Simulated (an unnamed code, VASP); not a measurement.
# Ga2SnSeS4 (1T-SnSSe under alpha-Ga2S3 ferroelectric layer, AA'): VASP beside the unnamed code, part 2 of 2

Wanted: the spread between two codes on one cell, functional and k mesh. The cell is taken from a series of runs on this material, whose earlier steps may have relaxed, scaled, displaced or heated it; both programs get it as it stands.

VASP 6.6.1 and the unnamed code.

So far: Set-up; the unnamed code: single point, PBE with D3(BJ); VASP: single point, PBE with D3(BJ).

### 3. VASP: single point, PBE with D3(BJ) (continued)

Level of this step: PBE with D3(BJ); plane waves and PAW (Se, Sn_d, S, Ga_d) (VASP).

Numbers of over 12 decimals in the logs are rounded to 6 here.

OUTCAR, selected parts (step 3):

```text
ion  position               nearest neighbor table
   1  0.667  0.333  0.293-   2 2.68   2 2.68   2 2.68
   2  0.000  0.000  0.347-   3 2.59   3 2.59   3 2.59   1 2.68   1 2.68   1 2.68
   3  0.333  0.667  0.396-   2 2.59   2 2.59   2 2.59
   4  0.333  0.667  0.515-   7 2.35   7 2.35   7 2.35
   5  0.000  0.000  0.620-   7 2.21   8 2.60   8 2.60   8 2.60
   6  0.333  0.667  0.707-   8 2.39   8 2.39   8 2.39
   7  0.000  0.000  0.549-   5 2.21   4 2.35   4 2.35   4 2.35
   8  0.667  0.333  0.670-   6 2.39   6 2.39   6 2.39   5 2.60   5 2.60   5 2.60

  LATTYP: Found a hexagonal cell.
 ALAT       =     3.6581625850
 C/A-ratio  =     8.3899221440

 Subroutine GETGRP returns: Found  6 space group operations
 (whereof  6 operations were pure point group operations)

The static configuration has the point symmetry C_3v.

 Found     37 irreducible k-points:

   k-points           NKPTS =     37   k-points in BZ     NKDIM =     37   number of bands    NBANDS=     43

   dimension x,y,z NGX =    24 NGY =   24 NGZ =  200
   dimension x,y,z NGXF=    48 NGYF=   48 NGZF=  400

   ENCUT  =  400.0 eV  29.40 Ry    5.42 a.u.   5.97  5.97 50.05*2*pi/ulx,y,z

   NELECT =      70.0000    total number of electrons

 k-points in reciprocal lattice and weights: Automatic mesh
   0.00000000  0.00000000  0.00000000       0.003
   0.05555556  0.00000000  0.00000000       0.019
   0.11111111  0.00000000  0.00000000       0.019
   0.16666667  0.00000000  0.00000000       0.019
   0.22222222  0.00000000  0.00000000       0.019
   0.27777778  0.00000000  0.00000000       0.019
   0.33333333  0.00000000  0.00000000       0.019
   0.38888889  0.00000000  0.00000000       0.019
   0.44444444  0.00000000  0.00000000       0.019
[...]
0.33333333  0.27777778  0.00000000       0.037
   0.33333333  0.33333333  0.00000000       0.006

 dipolmoment           0.000000      0.000000      0.108211 electrons x Angstroem

 average (electrostatic) potential at core
       1 -58.9821       2-108.4125       3 -92.4761       4 -92.5904       5 -91.4863
       6 -91.1454       7 -71.3969       8 -70.4959

 E-fermi :  -0.7945

 k-point     1 :       0.0000    0.0000    0.0000
  band No.  band energies     occupation
    ...
     31      -1.4345      2.00000
     32      -1.2597      2.00000
     33      -1.2597      2.00000
     34      -1.1663      2.00000
     35      -1.1663      2.00000
     36       0.3566      0.00000
     37       0.7963      0.00000
     38       1.9513      0.00000
     39       1.9866      0.00000
     40       3.4404      0.00000
    ...

 k-point     2 :       0.0556    0.0000    0.0000
  band No.  band energies     occupation
    ...
     31      -1.5630      2.00000
     32      -1.4505      2.00000
     33      -1.4385      2.00000
     34      -1.1903      2.00000
     35      -1.0485      1.99989
     36       0.5393      0.00000
     37       0.9778      0.00000
     38       2.1268      0.00000
     39       2.2050      0.00000
     40       3.3091      0.00000
    ...

 k-point     3 :       0.1111    0.0000    0.0000
  band No.  band energies     occupation
    ...
     31      -1.8005      2.00000
     32      -1.6982      2.00000
     33      -1.4997      2.00000
     34      -1.4081      2.00000
     35      -0.9614      1.99686
     36       0.8579      0.00000
     37       1.3540      0.00000
     38       2.4071      0.00000
     39       2.5712      0.00000
     40       3.2470      0.00000
    ...

 Edisp (eV)   -2.10148

  Total      -0.13147    -0.13147    -0.16144     0.00000     0.00000     0.00000
  in kB      -0.59219    -0.59219    -0.72720     0.00000     0.00000     0.00000
  external pressure =       -0.64 kB  Pullay stress =        0.00 kB

  energy-cutoff  :      400.00
  volume of cell :      355.69
      direct lattice vectors                 reciprocal lattice vectors
     3.658162585  0.000000000  0.000000000     0.273361278  0.157825208  0.000000000
    -1.829081292  3.168061730  0.000000000     0.000000000  0.315650415  0.000000000
     0.000000000  0.000000000 30.691699278     0.000000000  0.000000000  0.032582100

 POSITION                                       TOTAL-FORCE (eV/Angst)
 -----------------------------------------------------------------------------------
      1.82908      1.05602      9.00000         0.000000     -0.000000     -0.016387
      0.00000      0.00000     10.64948         0.000000      0.000000      0.018941
     -0.00000      2.11204     12.14102        -0.000000      0.000000     -0.002682
     -0.00000      2.11204     15.80417        -0.000000     -0.000000     -0.016780
      0.00000      0.00000     19.04118         0.000000     -0.000000     -0.045605
     -0.00000      2.11204     21.69170        -0.000000      0.000000      0.000102
      0.00000      0.00000     16.83533         0.000000     -0.000000      0.045853
      1.82908      1.05602     20.56401        -0.000000      0.000000      0.016559
 -----------------------------------------------------------------------------------
    total drift:                               -0.000001      0.000000      0.000392

  FREE ENERGIE OF THE ION-ELECTRON SYSTEM (eV)
  ---------------------------------------------------
  free  energy   TOTEN  =       -35.6420996892 eV

  energy  without entropy=      -35.6419992446  energy(sigma->0) =      -35.64204947

 vacuum level on the upper side and lower side of the slab         5.939         4.250

 total charge
# of ion       s       p       d       tot
------------------------------------------
    1        1.485   2.333   0.030   3.848
    2        1.037   1.046  10.130  12.213
    3        1.367   2.328   0.000   3.694
    4        1.345   2.375   0.000   3.720
    5        1.346   2.391   0.000   3.737
    6        1.352   2.352   0.000   3.704
    7        0.832   0.761  10.053  11.646
    8        0.777   0.650  10.055  11.482
--------------------------------------------------
tot          9.541  14.236  30.268  54.044

[... 3 further parts left out ...]
```

### 4. Comparison

Known differences besides the potentials themselves: the data sets hold 80 valence electrons in the unnamed code (on its default PAW (the set named soft_2) files) and 70 in VASP; the cutoff is 420 eV in the unnamed code and 400 eV in VASP. Total energies have different zeros and are not compared.

Compared:

```csv
quantity,unnamed code,VASP,difference
gap on the k mesh (eV),0.256,0.251,+0.004
```

A gap on the mesh is an upper bound, since the band edges may lie between its points. Where the cell holds vacuum, a pressure given here is an average over it and none of the material.

### 5. Results

| Property | Result |
| --- | --- |
| difference in gap on the k mesh (single point, PBE with D3(BJ)) | 0.0042 eV |

**Reading.** The difference in gap on the k mesh is 0.0042 eV (single point, PBE with D3(BJ)), within the 0.08 eV picked in this series as the mark of a large difference. The data sets hold unlike numbers of valence electrons (80 in the unnamed code and 70 in VASP), so part of the differences may come from the potentials. How closely two codes agree says nothing of how well the functional describes the real material.

Measured cost of the runs behind these results (Ga2SnSeS4, 8 atoms, k-mesh 18×18×1), on shared hosts:

| program | run | level | cutoff | hardware | wall time |
| --- | --- | --- | --- | --- | --- |
| VASP | SCF | PBE+D3(BJ) | 400 eV | 2 MPI ranks of Intel Xeon Platinum 8488C (Sapphire Rapids) | not given |
| unnamed code | SCF, bands and DOS | PBE-D3(BJ) | 420 eV | 4 threads of Intel Xeon at 2.50GHz (Skylake/Cascade Lake) | 1.9 min |

[Lines on the potential files, build, host, timing and source positions are cut from VASP's logs without a mark.]

[Logs are printed without paths, hosts, clocks, repeated set-up lines and the standing remarks that a program may print on its own settings, such as how far it seeks lower states.]

[Hosts, paths, dates, database ids (printed as entryN), source tags and the programs' standing remarks are cut or masked in the printed files.]

[VASP runs that did not converge can be left out without a line of their own.]
